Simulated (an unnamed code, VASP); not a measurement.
# W4S (S/W(110)) in two plane-wave programs, part 2 of 2

One calculation is typed for both programs; each brings its own data sets. How far apart do they land? Of the first pair: The structure shown is the start of the unnamed-code relaxation below; VASP solves that cell, so the two are compared at the walk's first step.

VASP 6.6.1 and the unnamed code.

So far. Step 4 (Comparison): The forces differ by 66 meV/Å r.m.s., which is 10.2 % of the r.m.s. force of 0.650 eV/Å (both taken over all components). Where the cell holds vacuum, a pressure given here is an average over it and none of the material. Step 6 (unnamed code: relaxation, PBE): This is the run of step 2 again, met here at its other cell.

## (7) VASP: single point, PBE, relaxed atoms in a fixed cell, pair 2

Level of this step: PBE, no spin polarisation; plane waves and PAW (W, S) (VASP).

The same cell, functional, mesh and smearing now go to VASP, with its own data sets.

Contents of INCAR:

```
SYSTEM = W4S
PREC = Accurate
ENCUT = 520
EDIFF = 1E-06
NELM = 120
ISMEAR = -1
SIGMA = 0.1
LREAL = .FALSE.
ALGO = Normal
GGA = PE
NBANDS = 21
LASPH = .TRUE.
LORBIT = 11
LWAVE = .FALSE.
LCHARG = .FALSE.
ISIF = 2
LDIPOL = .TRUE.
IDIPOL = 3
DIPOL = 0.5 0.5 0.498
LVHAR = .TRUE.
GGA_COMPAT = .FALSE.
NELMDL = -8
KPAR = 4
```

Contents of POSCAR:

```
W4S
1.0
    2.2344574285     -1.5800000000      0.0000000000
    2.2344574285      1.5800000000      0.0000000000
    0.0000000000      0.0000000000     26.9912048560
W S
4 1
Direct
    0.0000000000      0.0000000000      0.3334419507
    0.5000000000      0.5000000000      0.4162266001
    0.0035919510      0.0035919510      0.5004443143
    0.5182243982      0.5182243982      0.5851465477
    0.8751638820      0.8751638820      0.6479705072
```

Contents of KPOINTS:

```
Automatic mesh
0
Gamma
12 12 1
0 0 0
```

PAW data sets: W and S (PBE family, release 64).

Run with:

```bash
$ mpirun -np 4 vasp_std
```

Numbers of over 12 decimals in the logs are rounded to 6 here.

Output:

```text
[... set-up lines as in an earlier step ...]
 entering main loop
       N       E                     dE             d eps       ncg     rms          rms(c)
DAV:   1     0.173275497824E+03    0.17328E+03   -0.11541E+04  1822   0.114E+03
DAV:   2    -0.391020224504E+02   -0.21238E+03   -0.20195E+03  2627   0.259E+02
DAV:   3    -0.570215934530E+02   -0.17920E+02   -0.17197E+02  2235   0.739E+01
DAV:   4    -0.579488006279E+02   -0.92721E+00   -0.89017E+00  2898   0.154E+01
[...]
DAV:  37    -0.548682518211E+02   -0.35686E-05   -0.69916E-07  1473   0.438E-03    0.404E-03
DAV:  38    -0.548682557018E+02   -0.38807E-05   -0.33010E-07  1324   0.302E-03    0.314E-03
DAV:  39    -0.548682564615E+02   -0.75970E-06   -0.44440E-07  1328   0.323E-03
   1 F= -.54868256E+02 E0= -.54827106E+02  d E =-.823014E-01
```

Hardware: 4 MPI ranks of AMD EPYC 9R45 (Zen 5), shared host.

OUTCAR, selected parts (step 7):

```text
  Total        8.4086873      0.4346509     -1.9754489      0.0000000      0.0000000      0.1128387
  in kB       70.6898963      3.6540098    -16.6071438      0.0000000      0.0000000      0.9486092
  external PRESSURE =      19.2455875 kB  Pullay stress =       0.0000000 kB

 POSITION                                       TOTAL-FORCE (eV/Angst)
 -----------------------------------------------------------------------------------
      0.00000      0.00000      9.00000        -0.014901      0.000000      0.582038
      2.23446      0.00000     11.23446        -0.011189      0.000000     -0.438373
      0.01605      0.00000     13.50760         0.020693      0.000000     -0.020171
      2.31590      0.00000     15.79381         0.000694      0.000000     -0.109808
      3.91103      0.00000     17.48950         0.004702      0.000000     -0.013686
 -----------------------------------------------------------------------------------
    total drift:                                0.000382      0.000000     -0.000008

  FREE ENERGIE OF THE ION-ELECTRON SYSTEM (eV)
  ---------------------------------------------------
  free  energy   TOTEN  =       -54.8682564615 eV

  energy  without entropy=      -54.7859550527  energy(sigma->0) =      -54.82710576

[... 2 parts as in an earlier step ...]

[... 1 further part left out ...]
[key lines of the parts left out:]
E-fermi :   0.4959
```

## (8) Differences

What differs besides the data sets and the points named for the pairs above, as far as they apply: the data sets hold 62 valence electrons in the unnamed code (on its default PAW (the set named soft_2) files) and 30 in VASP. Total energies have different zeros and are not compared.

The two programs side by side:

| quantity | unnamed code | VASP | difference |
| --- | --- | --- | --- |
| work function, lower of the two faces (eV) | 4.66 | 4.63 | +0.03 |
| work function, higher of the two faces (eV) | 4.88 | 4.89 | -0.01 |

Forces (eV/Å; atoms numbered as in POSCAR):

| atom | unnamed code x, y, z | VASP x, y, z |
| --- | --- | --- |
| W1 | -0.015, 0.000, 0.402 | -0.015, 0.000, 0.582 |
| W2 | -0.012, 0.000, -0.399 | -0.011, 0.000, -0.438 |
| W3 | 0.020, 0.000, -0.005 | 0.021, 0.000, -0.020 |
| W4 | 0.012, 0.000, 0.003 | 0.001, 0.000, -0.110 |
| S5 | -0.004, 0.000, -0.001 | 0.005, 0.000, -0.014 |

The forces differ by 56 meV/Å r.m.s., which is 29.4 % of the r.m.s. force of 0.191 eV/Å (both taken over all components). Where the cell holds vacuum, a pressure given here is an average over it and none of the material.

## (9) the unnamed code: relaxation, PBE

This run makes the geometry at which the two programs are then compared. This pair takes another composition, W16S, with 17 atoms.

The structure compared here is the end of the unnamed-code relaxation.

Contents of input.yaml:

```yaml
crystal:
  lattice:
    - [4.468914857, -3.16, 0.0]
    - [4.468914857, 3.16, 0.0]
    - [0.0, 0.0, 26.991204856]
  atoms:
    - { symbol: W, position: [0.0, 0.0, 0.3334419507] }
    - { symbol: W, position: [0.25, 0.25, 0.4162266001] }
    - { symbol: W, position: [0.0, 0.0, 0.5004145891] }
    - { symbol: W, position: [0.25, 0.25, 0.5816324855] }
    - { symbol: W, position: [0.0, 0.5, 0.3334419507] }
    - { symbol: W, position: [0.25, 0.75, 0.4162266001] }
    - { symbol: W, position: [0.0, 0.5, 0.5004145891] }
    - { symbol: W, position: [0.25, 0.75, 0.5816324855] }
    - { symbol: W, position: [0.5, 0.0, 0.3334419507] }
    - { symbol: W, position: [0.75, 0.25, 0.4162266001] }
    - { symbol: W, position: [0.5, 0.0, 0.5004145891] }
    - { symbol: W, position: [0.75, 0.25, 0.5816324855] }
    - { symbol: W, position: [0.5, 0.5, 0.3334419507] }
    - { symbol: W, position: [0.75, 0.75, 0.4162266001] }
    - { symbol: W, position: [0.5, 0.5, 0.5004145891] }
    - { symbol: W, position: [0.75, 0.75, 0.5816324855] }
    - { symbol: S, position: [0.42, 0.42, 0.6665580493] }
kpoints:
  mp_grid: { grid: [6, 6, 1] }
hamiltonian:
  xc: pbe
scf:
  occupations: { method: fermi_dirac, width: 0.1 }
  convergence: { dr2_threshold: 1.0e-08 }
efield:
  axis: 3
  dipole_correction: true
  ramp_position: 0.97
  ramp_width: 0.06
relax:
  f_tol: 0.02
  max_steps: 60
  constraints: [{ sites: [0, 1, 4, 5, 8, 9, 12, 13] }]
output:
  dos: { projected: true, e_range: [-8, 4] }
  write_potential: true
  write_density: true
  volumetric_format: npy
  elf: true
```

Run with:

```bash
$ dft run input.yaml --threads 4 --pin off --max-ram 6144MiB --backend cpu --events-out ev --progress --plain --runs-dir out
```

Output:

```text
[...]
Crystal: 17 atoms, lattice volume = 762.327 Å³
Basis set: ecut = 420 eV, 14911 PW (Γ), exchange–correlation on 80×80×384 points (8 copies of the dense FFT grid, shifted against one another)
Bands: 138, of which v1, the nominal top of the filled ones, is band 115 counted from 1 (114 counted from 0)
Symmetry: 2 space group operations
[...]
k-points: 13 of 36 (time reversal used)
[...]
- { symbol: W, position: [0.250000, 0.75, 0.416227] }
    - { symbol: W, position: [7.045133127769887e-6, 0.500041, 0.501242] }
    - { symbol: W, position: [0.236210, 0.763892, 0.581820] }
[...]
- { symbol: W, position: [0.5, 0.5, 0.333442] }
    - { symbol: W, position: [0.75, 0.75, 0.416227] }
    - { symbol: W, position: [0.499987, 0.499987, 0.500227] }
    - { symbol: W, position: [0.748733, 0.748733, 0.582789] }
    - { symbol: S, position: [0.499375, 0.499375, 0.645365] }
[key lines of the parts left out:]
Fermi energy:    4.680214 eV
Dipole field:    D = 0.006557 V/Å  (p = 0.027626 e·Å, saw-weighted, corrected)
Work function:   Φ+ = 4.7375 eV   Φ− = 4.9145 eV
```

The job ended after 95 s (4 threads of AMD EPYC 9R45 (Zen 5), shared host; peak memory 3 GiB).

## (10) VASP: single point, PBE, relaxed atoms in a fixed cell, pair 3

The same cell, functional, mesh and smearing now go to VASP, with its own data sets.

INCAR: that of step 7 with these lines changed.

```diff
@@ -1,2 +1,2 @@
-SYSTEM = W4S
+SYSTEM = W16S
 PREC = Accurate
@@ -10,3 +10,3 @@
 GGA = PE
-NBANDS = 21
+NBANDS = 68
 LASPH = .TRUE.
@@ -18,3 +18,3 @@
 IDIPOL = 3
-DIPOL = 0.5 0.5 0.498
+DIPOL = 0.5 0.5 0.469
 LVHAR = .TRUE.
```

Contents of POSCAR:

```
W16S
1.0
    4.4689148570     -3.1600000000      0.0000000000
    4.4689148570      3.1600000000      0.0000000000
    0.0000000000      0.0000000000     26.9912048560
W S
16 1
Direct
    0.0000000000      0.0000000000      0.3334419507
    0.2500000000      0.2500000000      0.4162266001
    0.0000378509      0.0000378509      0.4985078263
    0.2513688699      0.2513688699      0.5828237151
    0.0000000000      0.5000000000      0.3334419507
    0.2500000000      0.7500000000      0.4162266001
    0.0000070451      0.5000405013      0.5012417607
    0.2362098396      0.7638920910      0.5818201848
    0.5000000000      0.0000000000      0.3334419507
    0.7500000000      0.2500000000      0.4162266001
    0.5000405013      0.0000070451      0.5012417607
    0.7638920910      0.2362098396      0.5818201848
    0.5000000000      0.5000000000      0.3334419507
    0.7500000000      0.7500000000      0.4162266001
    0.4999874940      0.4999874940      0.5002268513
    0.7487334335      0.7487334335      0.5827893497
    0.4993748974      0.4993748974      0.6453651399
```

Contents of KPOINTS:

```
Automatic mesh
0
Gamma
6 6 1
0 0 0
```

Run with:

```bash
$ mpirun -np 4 vasp_std
```

Output:

```text
[banner, memory and clock lines left out]
running    4 mpi-ranks, on    1 nodes
[...]
|                                                                             |
|               ----> ADVICE to this user running VASP <----                  |
|                                                                             |
|     You have a (more or less) 'large supercell' and for larger cells it     |
|     might be more efficient to use real-space projection operators.         |
|     Therefore, try LREAL= Auto in the INCAR file.                           |
|     Mind: For very accurate calculation, you might also keep the            |
|     reciprocal projection scheme (i.e. LREAL=.FALSE.).                      |
|                                                                             |

 LDA part: xc-table for (Slater+PW92), standard interpolation
 POSCAR, INCAR and KPOINTS ok, starting setup
[...]
entering main loop
       N       E                     dE             d eps       ncg     rms          rms(c)
DAV:   1     0.567700463845E+03    0.56770E+03   -0.37572E+04  1768   0.118E+03
DAV:   2    -0.134926012607E+03   -0.70263E+03   -0.66919E+03  2564   0.259E+02
DAV:   3    -0.210992454617E+03   -0.76066E+02   -0.73364E+02  2060   0.821E+01
DAV:   4    -0.216348369667E+03   -0.53559E+01   -0.52592E+01  2808   0.192E+01
[...]
DAV:  32    -0.204218283867E+03   -0.79604E-05   -0.93314E-07  1384   0.287E-03    0.275E-03
DAV:  33    -0.204218285887E+03   -0.20198E-05   -0.45895E-07  1192   0.215E-03    0.147E-03
DAV:  34    -0.204218286748E+03   -0.86146E-06   -0.22381E-07  1184   0.153E-03
   1 F= -.20421829E+03 E0= -.20404679E+03  d E =-.342997E+00
```

Hardware: 4 MPI ranks of AMD EPYC 9R45 (Zen 5), shared host.

OUTCAR, selected parts (step 10):

```text
  Total      -14.0400616    -13.9486961     -7.9121777      0.0000000      0.0000000     -0.0017833
  in kB      -29.5078907    -29.3158685    -16.6289637      0.0000000      0.0000000     -0.0037480
  external PRESSURE =     -25.1509076 kB  Pullay stress =       0.0000000 kB

 POSITION                                       TOTAL-FORCE (eV/Angst)
 -----------------------------------------------------------------------------------
      0.00000      0.00000      9.00000         0.000414     -0.000000      0.482848
      2.23446      0.00000     11.23446         0.090574     -0.000000     -0.526959
      0.00034      0.00000     13.45533        -0.000663     -0.000000      0.038790
      2.24669      0.00000     15.73111        -0.074465     -0.000000     -0.173953
      2.23446      1.58000      9.00000        -0.000408     -0.000137      0.653138
      4.46891      1.58000     11.23446         0.000068     -0.009827     -0.288789
      2.23467      1.58011     13.52912        -0.001343     -0.001805      0.071588
      4.46937      1.66748     15.70403         0.000792      0.068527     -0.172057
      2.23446     -1.58000      9.00000        -0.000408      0.000137      0.653138
      4.46891     -1.58000     11.23446         0.000068      0.009827     -0.288789
      2.23467     -1.58011     13.52912        -0.001343      0.001805      0.071588
      4.46937     -1.66748     15.70403         0.000792     -0.068527     -0.172057
      4.46891      0.00000      9.00000         0.000181     -0.000000      0.381915
      6.70337      0.00000     11.23446        -0.089197     -0.000000     -0.527322
[...]
-----------------------------------------------------------------------------------
    total drift:                                0.000041      0.000000      0.000399

  FREE ENERGIE OF THE ION-ELECTRON SYSTEM (eV)
  ---------------------------------------------------
  free  energy   TOTEN  =      -204.2182867484 eV

  energy  without entropy=     -203.8752897961  energy(sigma->0) =     -204.04678827

[... 3 further parts left out ...]
[key lines of the parts left out:]
E-fermi :  -0.2953
```

## (11) Comparison

What differs besides the data sets and the points named for the pairs above, as far as they apply: the data sets hold 230 valence electrons in the unnamed code (on its default PAW (the set named soft_2) files) and 102 in VASP. Total energies have different zeros and are not compared.

The two programs side by side:

```
                                   quantity  unnamed  VASP  difference
 work function, lower of the two faces (eV)    4.74  4.74        0.00
work function, higher of the two faces (eV)    4.91  4.93       -0.02
```

Forces on 9 of the 17 atoms, those with the largest forces and the largest differences (eV/Å; atoms numbered as in POSCAR):

```csv
atom,"unnamed code x, y, z","VASP x, y, z"
W1,"0.000, 0.000, 0.307","0.000, 0.000, 0.483"
W2,"0.091, 0.000, -0.471","0.091, 0.000, -0.527"
W4,"-0.005, 0.000, 0.006","-0.074, 0.000, -0.174"
W5,"0.000, 0.000, 0.475","0.000, 0.000, 0.653"
W9,"0.000, 0.000, 0.475","0.000, 0.000, 0.653"
W10,"0.000, 0.017, -0.258","0.000, 0.010, -0.289"
W13,"0.000, 0.000, 0.206","0.000, 0.000, 0.382"
W14,"-0.090, 0.000, -0.471","-0.089, 0.000, -0.527"
W16,"0.003, 0.000, 0.010","0.072, 0.000, -0.171"
```

The forces differ by 75 meV/Å r.m.s., which is 36.6 % of the r.m.s. force of 0.204 eV/Å (both taken over all components). Where the cell holds vacuum, a pressure given here is an average over it and none of the material.

## (12) Outcome

| Quantity | Value |
| --- | --- |
| r.m.s. force difference (single point, PBE, start cell, pair 1) | 10 % of the r.m.s. force |
| r.m.s. force difference (single point, PBE, relaxed atoms in a fixed cell, pair 2) | 56 meV/Å |
| r.m.s. force difference (single point, PBE, relaxed atoms in a fixed cell, pair 3) | 37 % of the r.m.s. force |

**Reading.** The r.m.s. force difference is 37 % of the r.m.s. force (single point, PBE, relaxed atoms in a fixed cell, pair 3), beyond the 3 % picked in this series as the mark of a large difference. The data sets hold unlike numbers of valence electrons (62 in the unnamed code and 30 in VASP and 230 in the unnamed code and 102 in VASP), so part of the differences may come from the potentials. Single point, PBE, start cell, pair 1, VASP with the data sets W_sv and S and a cutoff of 400 eV: r.m.s. force difference goes from 66 to 9.9 meV/Å. What causes the difference of the single point, PBE, relaxed atoms in a fixed cell, pair 2 pair stays open here. What causes the difference of the single point, PBE, relaxed atoms in a fixed cell, pair 3 pair stays open here. 1 further pair of this series is not shown here. Such differences can come from data sets, numerical settings and the points named under the comparisons, not from the functional's error against experiment.

[Lines on the potential files, build, host, timing and source positions are cut from VASP's logs without a mark.]

[Logs are printed without paths, hosts, clocks, repeated set-up lines and the standing remarks that a program may print on its own settings, such as how far it seeks lower states.]

[Hosts, paths, dates, database ids (printed as entryN), source tags and the programs' standing remarks are cut or masked in the printed files.]

[VASP runs that did not converge can be left out without a line of their own.]
